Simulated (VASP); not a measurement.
Method: PBE GGA with D3 dispersion (Becke-Johnson damping), VASP's PBE PAW potentials (set 64) (plane waves; VASP 6.6.1).

VASP ran on this input.

POSCAR:
```
Mg2Si
3.1961720
  0.0000000000   0.9999999862   0.9999999862
  0.9999999862   0.0000000000   0.9999999862
  0.9999999862   0.9999999862   0.0000000000
Mg Si
2 1
Direct
  0.2500000000   0.2500000000   0.2500000000
  0.7500000000   0.7500000000   0.7500000000
  1.0000000000   1.0000000000   0.0000000000
```

KPOINTS:
```
K-points
0
gamma
6 6 6
0 0 0
```

### INCAR
```
SYSTEM=Mg2Si
PREC=Accurate; ENCUT=520; LREAL=.FALSE.
LASPH=.TRUE.
EDIFF=1E-7; NELM=100; ALGO=Normal
ISMEAR=0; SIGMA=0.05
GGA=PE; IVDW=12
ISIF=2
LWAVE=.FALSE.; LCHARG=.FALSE.
```

POTCAR, in this order: Mg Si (PBE.64 set). Program: vasp_std.

What VASP printed:

OUTCAR:
```
 ion  position               nearest neighbor table
   1  0.250  0.250  0.250-   3 2.77   3 2.77   3 2.77   3 2.77   2 3.20   2 3.20   2 3.20   2 3.20
                             2 3.20   2 3.20
   2  0.750  0.750  0.750-   3 2.77   3 2.77   3 2.77   3 2.77   1 3.20   1 3.20   1 3.20   1 3.20
                             1 3.20   1 3.20
   3  0.000  0.000  0.000-   2 2.77   2 2.77   2 2.77   1 2.77   1 2.77   1 2.77   2 2.77   1 2.77
  LATTYP: Found a face centered cubic cell.
 ALAT       =     6.3923439116
 Subroutine PRICEL returns:
 Original cell was already a primitive cell.
 Subroutine GETGRP returns: Found 48 space group operations
The static configuration has the point symmetry O_h .
The dynamic configuration has the point symmetry O_h .
 Subroutine INISYM returns: Found 48 space group operations
 Subroutine IBZKPT returns following result:
 Found     16 irreducible k-points:

 Following reciprocal coordinates:
            Coordinates               Weight
  0.000000  0.000000  0.000000      1.000000
  0.166667  0.000000  0.000000      8.000000
  0.333333  0.000000  0.000000      8.000000
  0.500000  0.000000  0.000000      4.000000
  0.166667  0.166667  0.000000      6.000000
  0.333333  0.166667  0.000000     24.000000
  0.500000  0.166667  0.000000     24.000000
 -0.333333  0.166667  0.000000     24.000000
 -0.166667  0.166667  0.000000     12.000000
  0.333333  0.333333  0.000000      6.000000
  0.500000  0.333333  0.000000     24.000000
 -0.333333  0.333333  0.000000     12.000000
  0.500000  0.500000  0.000000      3.000000
  0.500000  0.333333  0.166667     24.000000
 -0.333333  0.333333  0.166667     24.000000
 -0.333333  0.500000  0.166667     12.000000
   k-points           NKPTS =     16   k-points in BZ     NKDIM =     16   number of bands    NBANDS=      8
   number of dos      NEDOS =    301   number of ions     NIONS =      3
   total plane-waves  NPLWV =  46656
   dimension x,y,z NGX =    36 NGY =   36 NGZ =   36
   dimension x,y,z NGXF=    72 NGYF=   72 NGZF=   72
...
```

OSZICAR:
```
       N       E                     dE             d eps       ncg     rms          rms(c)
DAV:   1     0.360030905509E+01    0.36003E+01   -0.27681E+03   256   0.720E+02
DAV:   2    -0.916447140867E+01   -0.12765E+02   -0.11763E+02   376   0.624E+01
DAV:   3    -0.945398088327E+01   -0.28951E+00   -0.28951E+00   304   0.103E+01
DAV:   4    -0.945626662327E+01   -0.22857E-02   -0.22857E-02   440   0.999E-01
DAV:   5    -0.945626773345E+01   -0.11102E-05   -0.11102E-05   296   0.242E-02    0.348E+00
DAV:   6    -0.896145635288E+01    0.49481E+00   -0.12563E+00   296   0.465E+00    0.195E+00
DAV:   7    -0.889319685940E+01    0.68259E-01   -0.39965E-01   328   0.283E+00    0.911E-01
DAV:   8    -0.889304847974E+01    0.14838E-03   -0.10955E-02   272   0.786E-01    0.233E-01
DAV:   9    -0.889304558321E+01    0.28965E-05   -0.14331E-04   368   0.952E-02    0.159E-01
DAV:  10    -0.889313447536E+01   -0.88892E-04   -0.20757E-04   280   0.829E-02    0.612E-02
DAV:  11    -0.889312837061E+01    0.61047E-05   -0.96423E-06   312   0.163E-02    0.332E-02
DAV:  12    -0.889312661732E+01    0.17533E-05   -0.15647E-05   256   0.185E-02    0.561E-03
DAV:  13    -0.889312671209E+01   -0.94774E-07   -0.55884E-07   336   0.468E-03
   1 F= -.97615248E+01 E0= -.97615222E+01  d E =-.522470E-05
```

OUTCAR:
```
------------------------ aborting loop because EDIFF is reached ----------------------------------------
 Edisp (eV)   -0.86840
  FORCE on cell =-STRESS in cart. coord.  units (eV):
  Direction    XX          YY          ZZ          XY          YZ          ZX
  --------------------------------------------------------------------------------------
  Total      -1.26646    -1.26646    -1.26646    -0.00000     0.00000    -0.00000
  in kB     -31.07293   -31.07293   -31.07293    -0.00000     0.00000    -0.00000
  external pressure =      -31.07 kB  Pullay stress =        0.00 kB
  volume of cell :       65.30
      direct lattice vectors                 reciprocal lattice vectors
     0.000000000  3.196171956  3.196171956    -0.156437140  0.156437140  0.156437140
     3.196171956  0.000000000  3.196171956     0.156437140 -0.156437140  0.156437140
     3.196171956  3.196171956  0.000000000     0.156437140  0.156437140 -0.156437140
  FREE ENERGIE OF THE ION-ELECTRON SYSTEM (eV)
  ---------------------------------------------------
  free  energy   TOTEN  =        -9.7615247989 eV

  energy  without entropy=       -9.7615195742  energy(sigma->0) =       -9.76152219
```
(Selected blocks of OUTCAR.)

The compound is Mg2Si in the antifluorite structure. This cell is one point of a volume scan, at 1.06 of the reference volume.
